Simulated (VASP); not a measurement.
Calculation: PBE GGA with D3 dispersion (zero damping), VASP's PBE PAW potentials (set 64) (plane waves; VASP).

A VASP calculation is set up with these files.

### POSCAR
```
Sn
1
    0.0000000000     3.2445000000     3.2445000000
    3.2445000000     0.0000000000     3.2445000000
    3.2445000000     3.2445000000     0.0000000000
Sn
2
Direct
  0.0000000000   0.0000000000   0.0000000000
  0.2500000000   0.2500000000   0.2500000000
```

### KPOINTS
```
Automatic mesh
0
Gamma
6 6 6
0 0 0
```

**INCAR**
```
! general
SYSTEM =Sn
PREC   =Accurate
ENCUT  =520
LREAL  =.FALSE.
LASPH  =.TRUE.

! electronic loop
EDIFF  =1E-6
NELM   =100
ALGO   =Normal
LMAXMIX=4

! smearing
ISMEAR =0
SIGMA  =0.05

! functional
GGA    =PE
IVDW   =11

! ions
IBRION =2
NSW    =60
ISIF   =3
EDIFFG =-0.01

! output
LWAVE  =.FALSE.
LCHARG =.FALSE.
```

POTCAR, in this order: Sn_d (PBE.64 set). Program: vasp_std.

Energy and stress use the plane-wave basis of the starting cell. Unless said otherwise, spin-orbit coupling is left out, though it shifts the bands of the heavy elements here.

Predict the energy per atom (σ→0), dispersion energy, volume per atom, band gap (on the k-mesh).

| Property | Result |
|---|---|
| energy per atom (σ→0) | -4.008 eV/atom |
| dispersion energy | -0.360 eV |
| band gap (on the k-mesh) | none (metal, semimetal or under 0.01 eV) |
| volume per atom | 36.16 Å³/atom |

OSZICAR:
```
...
DAV:   2    -0.768179388714E+01    0.10843E+00   -0.19924E-01   722   0.768E+00    0.871E-01
DAV:   3    -0.765729266767E+01    0.24501E-01   -0.74373E-02   746   0.449E+00    0.130E-01
DAV:   4    -0.765609523412E+01    0.11974E-02   -0.28947E-03   612   0.684E-01    0.309E-02
DAV:   5    -0.765603704718E+01    0.58187E-04   -0.14802E-04   818   0.118E-01    0.154E-02
DAV:   6    -0.765603528663E+01    0.17606E-05   -0.20506E-05   578   0.626E-02    0.749E-03
DAV:   7    -0.765603728936E+01   -0.20027E-05   -0.14496E-06   512   0.840E-03    0.126E-03
DAV:   8    -0.765603738105E+01   -0.91698E-07   -0.65369E-07   430   0.487E-03
   3 F= -.80156798E+01 E0= -.80154186E+01  d E =-.303964E-01
```

The compound is Sn in the diamond structure, grey tin, stable below 13 °C. This run relaxes it. Symmetry was kept, so distortions that lower it aren't found.
